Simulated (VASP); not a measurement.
# TiCl2 (P4_2/mnm) in VASP: single point with PBEsol+U

Aim: the single point of TiCl2 with PBEsol+U.

Program: VASP 6.6.1. These are calculated values, not measurements. Logs are shortened: lines on timing, memory, paths and dates and some standing lists are left out, and cuts for length are marked.

## Step 1: The cell of the first run

It takes space group P4_2/mnm (No. 136, tetragonal). The conventional cell has a = 5.941 Å, b = 5.941 Å, c = 3.516 Å, α = 90.00°, β = 90.00°, γ = 90.00°. Within 3.3 Å of Ti (site symmetry mmm) lie 6 Cl at 2.47 Å. Cl (site symmetry m2m) has 3 Ti at 2.47 Å within 3.3 Å.

## Step 2: Single point, PBEsol+U, collinear spin

INCAR reads:

```
SYSTEM = TiCl2
PREC     = Accurate       ! precision mode
ENCUT    = 520            ! plane-wave cutoff, eV
EDIFF    = 1E-6           ! SCF threshold, eV
ISMEAR   = 0              ! smearing method
SIGMA    = 0.05           ! smearing width, eV
LREAL    = .FALSE.        ! projectors in reciprocal space
LASPH    = .TRUE.         ! aspherical terms in the spheres
NELM     = 150            ! most SCF steps
ALGO     = Normal         ! electronic algorithm
ISIF     = 2              ! what is computed and relaxed
LWAVE    = .FALSE.        ! write WAVECAR
LCHARG   = .FALSE.        ! write CHGCAR
ISPIN    = 2              ! spin polarisation
MAGMOM   = 1 1 0 0 0 0    ! initial moments
LORBIT   = 11             ! projections on sites
LMAXMIX  = 4              ! l up to which the mixer works
LDAU     = .TRUE.         ! DFT+U
LDAUTYPE = 2            
LDAUL    = 2 -1           ! shell
LDAUU    = 1 0            ! U, eV
LDAUJ    = 0 0          
LDAUPRINT= 1            
GGA      = PS             ! functional
NBANDS   = 39             ! bands
```

KPOINTS reads:

```
regular mesh
0
G
  6 6 10
  0 0 0
```

POSCAR reads:

```
TiCl2
1.0
    5.9407393217      0.0000000000      0.0000000000
    0.0000000000      5.9407393217      0.0000000000
    0.0000000000      0.0000000000      3.5155749957
Ti Cl
2 4
Direct
    0.0000000000      0.0000000000      0.0000000000
    0.5000000000      0.5000000000      0.5000000000
    0.2939519419      0.2939519419      0.0000000000
    0.7060480581      0.7060480581      0.0000000000
    0.7939519419      0.2060480581      0.5000000000
    0.2060480581      0.7939519419      0.5000000000
```

Potentials or basis: VASP PAW PBE potentials, release 64 (Ti_sv, Cl).

Run with:

```console
cat potpaw_PBE.64/Ti_sv/POTCAR potpaw_PBE.64/Cl/POTCAR > POTCAR
mpirun -np 1 vasp_std > vasp.out
```

OUTCAR:

```text
SYSTEM = TiCl2
   PREC = Accurate
   ENCUT = 520
   EDIFF = 1E-6
   ISMEAR = 0
   LREAL = .FALSE.
   LASPH = .TRUE.
   NELM = 150
   ISIF = 2
   ISPIN = 2
   LORBIT = 11
   GGA = PS

 ion  position               nearest neighbor table
   1  0.000  0.000  0.000-   5 2.47   6 2.47   5 2.47   6 2.47   3 2.47   4 2.47
   2  0.500  0.500  0.500-   3 2.47   4 2.47   3 2.47   4 2.47   5 2.47   6 2.47
   3  0.294  0.294  0.000-   2 2.47   2 2.47   1 2.47
   4  0.706  0.706  0.000-   2 2.47   2 2.47   1 2.47
   5  0.794  0.206  0.500-   1 2.47   1 2.47   2 2.47
   6  0.206  0.794  0.500-   1 2.47   1 2.47   2 2.47

  LATTYP: Found a simple tetragonal cell.
 ALAT       =     5.9407393217
 C/A-ratio  =     0.5917739873

  Lattice vectors:

 A1 = (   5.9407393217,   0.0000000000,   0.0000000000)
 A2 = (   0.0000000000,   5.9407393217,   0.0000000000)
 A3 = (   0.0000000000,   0.0000000000,   3.5155749957)

Analysis of symmetry for initial positions (statically):
=====================================================================
 Subroutine PRICEL returns:
 Original cell was already a primitive cell.

 Routine SETGRP: Setting up the symmetry group for a
 simple tetragonal supercell.

 Subroutine GETGRP returns: Found 16 space group operations
 (whereof  8 operations were pure point group operations)
 out of a pool of 16 trial point group operations.

The static configuration has the point symmetry D_2h.
 The point group associated with its full space group is D_4h.

Analysis of symmetry for dynamics (positions and initial velocities):
=====================================================================
 Subroutine PRICEL returns:
 Original cell was already a primitive cell.

 Routine SETGRP: Setting up the symmetry group for a
 simple tetragonal supercell.

 Subroutine GETGRP returns: Found 16 space group operations
 (whereof  8 operations were pure point group operations)
 out of a pool of 16 trial point group operations.

The dynamic configuration has the point symmetry D_2h.
 The point group associated with its full space group is D_4h.

Analysis of structural, dynamic, and magnetic symmetry:
=====================================================================
 Subroutine PRICEL returns:
 Original cell was already a primitive cell.

 Routine SETGRP: Setting up the symmetry group for a
 simple tetragonal supercell.

 Subroutine GETGRP returns: Found 16 space group operations
 (whereof  8 operations were pure point group operations)
 out of a pool of 16 trial point group operations.

The overall configuration has the point symmetry D_2h.
 The point group associated with its full space group is D_4h.

 Subroutine INISYM returns: Found 16 space group operations
 (whereof  8 operations are pure point group operations),
 and found     1 'primitive' translations

----------------------------------------------------------------------------------------

                                     Primitive cell

  volume of cell :     124.0730

[... 158 lines left out ...]

 occupancies and eigenvectors

  o =  0.0172  v =  0.0000  0.0000  0.0000  0.0000  0.0000 -0.4878  0.0000 -0.8730  0.0000  0.0000      0.0000  0.0000  0.0000  0.0000  0.0000  0.0000  0.0000  0.0000  0.0000  0.0000
  o =  0.0186  v =  0.0000  0.0000  0.0000  0.0000  0.0000 -0.0000 -0.7071 -0.0000 -0.7071  0.0000      0.0000  0.0000  0.0000  0.0000  0.0000  0.0000  0.0000  0.0000  0.0000  0.0000
  o =  0.0222  v =  0.0000  0.0000  0.0000  0.0000  0.0000  0.0000  0.0000  0.0000  0.0000  1.0000      0.0000  0.0000  0.0000  0.0000  0.0000  0.0000  0.0000  0.0000  0.0000  0.0000
  o =  0.0868  v =  0.0000  0.0000  0.0000  0.0000  0.0000 -0.8730 -0.0000  0.4878  0.0000 -0.0000      0.0000  0.0000  0.0000  0.0000  0.0000  0.0000  0.0000  0.0000  0.0000  0.0000
  o =  0.0946  v =  0.0000  0.0000  0.0000  0.0000  0.0000  0.0000 -0.7071 -0.0000  0.7071  0.0000      0.0000  0.0000  0.0000  0.0000  0.0000  0.0000  0.0000  0.0000  0.0000  0.0000
  o =  0.1374  v =  0.0000 -0.7071  0.0000  0.7071  0.0000  0.0000  0.0000  0.0000  0.0000  0.0000      0.0000  0.0000  0.0000  0.0000  0.0000  0.0000  0.0000  0.0000  0.0000  0.0000
  o =  0.1375  v = -0.8229  0.0000  0.5682  0.0000 -0.0000  0.0000  0.0000  0.0000  0.0000  0.0000      0.0000  0.0000  0.0000  0.0000  0.0000  0.0000  0.0000  0.0000  0.0000  0.0000
  o =  0.3428  v =  0.0000 -0.0000 -0.0000  0.0000 -1.0000  0.0000  0.0000  0.0000  0.0000  0.0000      0.0000  0.0000  0.0000  0.0000  0.0000  0.0000  0.0000  0.0000  0.0000  0.0000
  o =  0.4856  v = -0.5682  0.0000 -0.8229  0.0000  0.0000  0.0000  0.0000  0.0000  0.0000  0.0000      0.0000  0.0000  0.0000  0.0000  0.0000  0.0000  0.0000  0.0000  0.0000  0.0000
  o =  0.6924  v =  0.0000 -0.7071  0.0000 -0.7071  0.0000  0.0000  0.0000  0.0000  0.0000  0.0000      0.0000  0.0000  0.0000  0.0000  0.0000  0.0000  0.0000  0.0000  0.0000  0.0000

atom =   2  type =  1  l = 2

 onsite density matrix

spin component  1

  0.2499  0.0000 -0.1627  0.0000  0.0000
  0.0000  0.4149  0.0000 -0.2775  0.0000
 -0.1627  0.0000  0.3732  0.0000 -0.0000
  0.0000 -0.2775  0.0000  0.4149  0.0000
  0.0000  0.0000 -0.0000  0.0000  0.3428

spin component  2

  0.0702  0.0000  0.0297  0.0000 -0.0000
  0.0000  0.0566  0.0000  0.0380  0.0000
  0.0297  0.0000  0.0337  0.0000 -0.0000
  0.0000  0.0380  0.0000  0.0566  0.0000
 -0.0000  0.0000 -0.0000  0.0000  0.0222

 occupancies and eigenvectors

  o =  0.0172  v =  0.0000  0.0000  0.0000  0.0000  0.0000 -0.4878  0.0000  0.8730 -0.0000  0.0000      0.0000  0.0000  0.0000  0.0000  0.0000  0.0000  0.0000  0.0000  0.0000  0.0000
  o =  0.0186  v =  0.0000  0.0000  0.0000  0.0000  0.0000 -0.0000 -0.7071  0.0000  0.7071  0.0000      0.0000  0.0000  0.0000  0.0000  0.0000  0.0000  0.0000  0.0000  0.0000  0.0000
  o =  0.0222  v =  0.0000  0.0000  0.0000  0.0000  0.0000 -0.0000 -0.0000  0.0000  0.0000 -1.0000      0.0000  0.0000  0.0000  0.0000  0.0000  0.0000  0.0000  0.0000  0.0000  0.0000
  o =  0.0868  v =  0.0000  0.0000  0.0000  0.0000  0.0000 -0.8730 -0.0000 -0.4878 -0.0000  0.0000      0.0000  0.0000  0.0000  0.0000  0.0000  0.0000  0.0000  0.0000  0.0000  0.0000
  o =  0.0946  v =  0.0000  0.0000  0.0000  0.0000  0.0000  0.0000 -0.7071  0.0000 -0.7071 -0.0000      0.0000  0.0000  0.0000  0.0000  0.0000  0.0000  0.0000  0.0000  0.0000  0.0000
  o =  0.1374  v =  0.0000 -0.7071  0.0000 -0.7071 -0.0000  0.0000  0.0000  0.0000  0.0000  0.0000      0.0000  0.0000  0.0000  0.0000  0.0000  0.0000  0.0000  0.0000  0.0000  0.0000
  o =  0.1375  v =  0.8229 -0.0000  0.5682  0.0000  0.0000  0.0000  0.0000  0.0000  0.0000  0.0000      0.0000  0.0000  0.0000  0.0000  0.0000  0.0000  0.0000  0.0000  0.0000  0.0000
  o =  0.3428  v =  0.0000  0.0000 -0.0000  0.0000 -1.0000  0.0000  0.0000  0.0000  0.0000  0.0000      0.0000  0.0000  0.0000  0.0000  0.0000  0.0000  0.0000  0.0000  0.0000  0.0000
  o =  0.4856  v =  0.5682 -0.0000 -0.8229  0.0000  0.0000  0.0000  0.0000  0.0000  0.0000  0.0000      0.0000  0.0000  0.0000  0.0000  0.0000  0.0000  0.0000  0.0000  0.0000  0.0000
  o =  0.6924  v =  0.0000  0.7071  0.0000 -0.7071  0.0000  0.0000  0.0000  0.0000  0.0000  0.0000      0.0000  0.0000  0.0000  0.0000  0.0000  0.0000  0.0000  0.0000  0.0000  0.0000

 number of electron      51.9999985 magnetization       4.0001700

 Free energy of the ion-electron system (eV)
  ---------------------------------------------------
  ext. energy  EPLUGINS =         0.00000000
  ---------------------------------------------------
  free energy    TOTEN  =       -31.67600274 eV

  energy without entropy =      -31.67131189  energy(sigma->0) =      -31.67365731

 E-fermi :   6.0671     XC(G=0):  -9.7386

 val. band max:        6.0492003525   @ k =   0.3333   0.1667   0.0000
 cond. band min:       6.0756355630   @ k =   0.3333   0.0000   0.3000
 fundamental gap:      0.0264352105
 Fermi energy:         6.0671343095

 spin component 1

 k-point     1 :       0.0000    0.0000    0.0000
  band No.  band energies     occupation
      1     -51.8848      1.00000
      2     -51.8842      1.00000
      3     -28.4096      1.00000
      4     -28.4096      1.00000
      5     -28.3113      1.00000
      6     -28.3113      1.00000
[... 1961 lines left out ...]
     37      11.9747      0.00000
     38      11.9747      0.00000

 [... further k-points ...]

 [bands above 38 left out]

------------------------ aborting loop because EDIFF is reached ----------------------------------------

  FORCE on cell =-STRESS in cart. coord.  units (eV):
  Direction    XX          YY          ZZ          XY          YZ          ZX
  --------------------------------------------------------------------------------------
  -------------------------------------------------------------------------------------
  Total        0.9356350      0.9356350      1.0337759     -0.0000000      0.0000000      0.0000000
  in kB       12.0820235     12.0820235     13.3493355     -0.0000000      0.0000000      0.0000000
  external PRESSURE =      12.5044608 kB  Pullay stress =       0.0000000 kB

 VOLUME and BASIS-vectors are now :
 -----------------------------------------------------------------------------
  energy-cutoff  :      520.00
  volume of cell :      124.07
      direct lattice vectors                 reciprocal lattice vectors
     5.940739322  0.000000000  0.000000000     0.168329217  0.000000000  0.000000000
     0.000000000  5.940739322  0.000000000     0.000000000  0.168329217  0.000000000
     0.000000000  0.000000000  3.515574996     0.000000000  0.000000000  0.284448490

 POSITION                                       TOTAL-FORCE (eV/Angst)
 -----------------------------------------------------------------------------------
      0.00000      0.00000      0.00000         0.000000      0.000000     -0.000000
      2.97037      2.97037      1.75779         0.000000      0.000000     -0.000000
      1.74629      1.74629      0.00000        -0.014394     -0.014394      0.000000
      4.19445      4.19445      0.00000         0.014394      0.014394     -0.000000
      4.71666      1.22408      1.75779        -0.014394      0.014394     -0.000000
      1.22408      4.71666      1.75779         0.014394     -0.014394      0.000000
 -----------------------------------------------------------------------------------
    total drift:                                0.000000     -0.000000     -0.000000

  FREE ENERGIE OF THE ION-ELECTRON SYSTEM (eV)
  ---------------------------------------------------
  free  energy   TOTEN  =       -31.6760027354 eV

  energy  without entropy=      -31.6713118934  energy(sigma->0) =      -31.67365731

 total charge

# of ion       s       p       d       tot
------------------------------------------
    1        2.124   6.085   2.014  10.222
    2        2.124   6.085   2.014  10.222
    3        1.580   3.551   0.000   5.130
    4        1.580   3.551   0.000   5.130
    5        1.580   3.551   0.000   5.130
    6        1.580   3.551   0.000   5.130
--------------------------------------------------
tot         10.567  26.372   4.028  40.966

 magnetization (x)

# of ion       s       p       d       tot
------------------------------------------
    1        0.015   0.014   1.546   1.575
    2        0.015   0.014   1.546   1.575
    3       -0.002  -0.021   0.000  -0.024
    4       -0.002  -0.021   0.000  -0.024
    5       -0.002  -0.021   0.000  -0.024
    6       -0.002  -0.021   0.000  -0.024
--------------------------------------------------
tot          0.020  -0.057   3.092   3.055
```

Run time: 16 min. Hardware: 1 thread of Oxide Virtual Turin-like, shared host; peak memory 0.51 GiB.

Results:

- Free energy: -31.6760 eV
- Pressure: 1.3 GPa
- Largest force: 0.020 eV/Å
- Band gap on the k mesh: zero (filled and empty bands overlap)
- Net moment: 4.00 μB per cell
- Site moments: Ti +1.57; Cl -0.02 μB
- Valence electrons inside the program's atomic spheres: Ti 10.22; Cl 5.13

Forces in eV/Å, atoms in the order of the input:
```
Ti   0.000  0.000  0.000
Ti   0.000  0.000  0.000
Cl  -0.014 -0.014  0.000
Cl   0.014  0.014  0.000
Cl  -0.014  0.014  0.000
Cl   0.014 -0.014  0.000
```

Stress tensor (GPa, compression positive):
```
1.21 0.00 0.00
0.00 1.21 0.00
0.00 0.00 1.33
```

Levels at points of the mesh, in eV from the Fermi level:
Spin up:
```tsv
k point	band 26	band 27	band 28	band 29	band 30	band 31
(0.00, 0.00, 0.00)	-1.26	-0.55	-0.55	-0.51	0.89	0.95
(0.50, 0.00, 0.00)	-1.07	-0.29	-0.29	0.21	0.21	1.65
(0.50, 0.50, 0.00)	-1.31	-0.53	-0.53	0.45	0.45	1.40
(0.00, 0.00, 0.50)	-0.29	-0.12	-0.12	0.46	0.46	1.15
(0.50, 0.00, 0.50)	-1.09	0.18	0.18	0.48	0.48	1.22
(0.50, 0.50, 0.50)	-0.69	-0.37	-0.37	0.46	0.46	1.66
```
Spin down:
```csv
k point,band 22,band 23,band 24,band 25,band 26,band 27
"(0.00, 0.00, 0.00)",-4.19,-4.15,-3.73,0.19,0.49,1.11
"(0.50, 0.00, 0.00)",-4.66,-4.28,-4.28,0.69,0.69,1.79
"(0.50, 0.50, 0.00)",-4.98,-4.68,-4.68,0.36,0.36,1.60
"(0.00, 0.00, 0.50)",-5.23,-4.91,-4.91,1.46,1.46,1.85
"(0.50, 0.00, 0.50)",-4.94,-4.64,-4.64,0.69,0.69,1.95
"(0.50, 0.50, 0.50)",-4.68,-4.37,-4.37,1.17,1.17,1.42
```

Eigenvalues of the final occupation matrices:
| site | spin | trace | eigenvalues |
| --- | --- | --- | --- |
| site 1 d | 1 | 1.80 | 0.14 0.14 0.34 0.49 0.69 |
| site 1 d | 2 | 0.24 | 0.02 0.02 0.02 0.09 0.09 |
| site 2 d | 1 | 1.80 | 0.14 0.14 0.34 0.49 0.69 |
| site 2 d | 2 | 0.24 | 0.02 0.02 0.02 0.09 0.09 |

Caveat: the PAW data sets were made with another functional, which shifts forces and pressure a little.

The gap in the log of VASP goes by the Fermi energy; the results here count the filled bands.